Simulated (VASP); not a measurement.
Computed with PBE0 hybrid, VASP's PBE PAW potentials (set 64) (plane waves; VASP).

VASP input:

### POSCAR
```
EuS
1
    0.0000000000     2.9380081753     2.9380081753
    2.9380081753     0.0000000000     2.9380081753
    2.9380081753     2.9380081753     0.0000000000
Eu S
1 1
Direct
  0.0000000000   0.0000000000   0.0000000000
  0.5000000000   0.5000000000   0.5000000000
```

**KPOINTS_OPT**
```
named points and PBE's band edges
8
Reciprocal
  0.000000   0.000000   0.000000 1 ! GAMMA
  0.500000   0.000000   0.500000 1 ! X
  0.500000   0.500000   0.500000 1 ! L
  0.500000   0.250000   0.750000 1 ! W
  0.375000   0.375000   0.750000 1 ! K
  0.625000   0.250000   0.625000 1 ! U
  0.035710   0.035710   0.035710 1 ! near an edge
  0.508930   0.017860   0.508930 1 ! near an edge
```

### KPOINTS
```
Automatic mesh
0
Gamma
6 6 6
0 0 0
```

**INCAR**
```
# general
SYSTEM   = EuS
PREC     = Accurate
ENCUT    = 520
LREAL    = .FALSE.
LASPH    = .TRUE.
ISYM     = 3

# electronic loop
EDIFF    = 1E-6
NELM     = 60
ALGO     = Normal
LMAXMIX  = 6

# smearing
ISMEAR   = 0
SIGMA    = 0.05

# functional
GGA      = PE
LHFCALC  = .TRUE.
AEXX     = 0.25
HFRCUT   = -1
PRECFOCK = Fast

# ions
ISIF     = 2

# output
LWAVE    = .FALSE.
LCHARG   = .FALSE.
```

POTCAR, in this order: Eu_2 S (PBE.64 set). Program: vasp_std. Read from the step before: WAVECAR.

The run wrote:

OUTCAR:
```
 ion  position               nearest neighbor table
   1  0.000  0.000  0.000-   2 2.94   2 2.94   2 2.94   2 2.94   2 2.94   2 2.94
   2  0.500  0.500  0.500-   1 2.94   1 2.94   1 2.94   1 2.94   1 2.94   1 2.94
  LATTYP: Found a face centered cubic cell.
 ALAT       =     5.8760163506
 Subroutine PRICEL returns:
 Original cell was already a primitive cell.
 Subroutine GETGRP returns: Found 48 space group operations
The static configuration has the point symmetry O_h .
The dynamic configuration has the point symmetry O_h .
 Subroutine INISYM returns: Found 48 space group operations
 Subroutine IBZKPT returns following result:
 Found     16 irreducible k-points:

 Following reciprocal coordinates:
            Coordinates               Weight
  0.000000  0.000000  0.000000      1.000000
  0.166667  0.000000  0.000000      8.000000
  0.333333  0.000000  0.000000      8.000000
  0.500000  0.000000  0.000000      4.000000
  0.166667  0.166667  0.000000      6.000000
  0.333333  0.166667  0.000000     24.000000
  0.500000  0.166667  0.000000     24.000000
 -0.333333  0.166667  0.000000     24.000000
 -0.166667  0.166667  0.000000     12.000000
...
```

**OSZICAR**
```
       N       E                     dE             d eps       ncg     rms          rms(c)
DAV:   1    -0.126624222048E+02   -0.12662E+02   -0.22635E-01   497   0.418E+00    0.973E-01
DAV:   2    -0.126662863203E+02   -0.38641E-02   -0.66015E-03   534   0.684E-01    0.700E-01
DAV:   3    -0.126661795450E+02    0.10678E-03   -0.20438E-04   565   0.138E-01    0.412E-01
DAV:   4    -0.126661069630E+02    0.72582E-04   -0.64787E-05   559   0.721E-02    0.241E-01
DAV:   5    -0.126660894963E+02    0.17467E-04   -0.23990E-05   573   0.408E-02    0.140E-01
DAV:   6    -0.126660845869E+02    0.49094E-05   -0.45902E-06   559   0.199E-02    0.767E-02
DAV:   7    -0.126660830046E+02    0.15822E-05   -0.86281E-07   275   0.113E-02    0.416E-02
DAV:   8    -0.126660826501E+02    0.35460E-06   -0.13130E-06   389   0.127E-02
   1 F= -.12666083E+02 E0= -.12666083E+02  d E =-.412910E-14
       N       E                     dE             ncg
```

File OUTCAR:
```
------------------------ aborting loop because EDIFF is reached ----------------------------------------
  FORCE on cell =-STRESS in cart. coord.  units (eV):
  Direction    XX          YY          ZZ          XY          YZ          ZX
  --------------------------------------------------------------------------------------
  Total       -0.3972928     -0.3972928     -0.3972928     -0.0000000      0.0000000      0.0000000
  in kB      -12.5496684    -12.5496684    -12.5496684     -0.0000000      0.0000000      0.0000000
  external PRESSURE =     -12.5496684 kB  Pullay stress =       0.0000000 kB
  volume of cell :       50.72
      direct lattice vectors                 reciprocal lattice vectors
     0.000000000  2.938008175  2.938008175    -0.170183325  0.170183325  0.170183325
     2.938008175  0.000000000  2.938008175     0.170183325 -0.170183325  0.170183325
     2.938008175  2.938008175  0.000000000     0.170183325  0.170183325 -0.170183325
  FREE ENERGIE OF THE ION-ELECTRON SYSTEM (eV)
  ---------------------------------------------------
  free  energy   TOTEN  =       -12.6660826501 eV

  energy  without entropy=      -12.6660826501  energy(sigma->0) =      -12.66608265

  exchange ACFDT corr.  =         0.00000000  see jH, gK, PRB 81, 115126
```
(Selected blocks of OUTCAR.)

The 4f electrons are frozen in the core of the lanthanide potential, so 4f levels, which can set the real gap, and their magnetism are missing.

The compound is EuS in the rock salt structure. It was relaxed first.
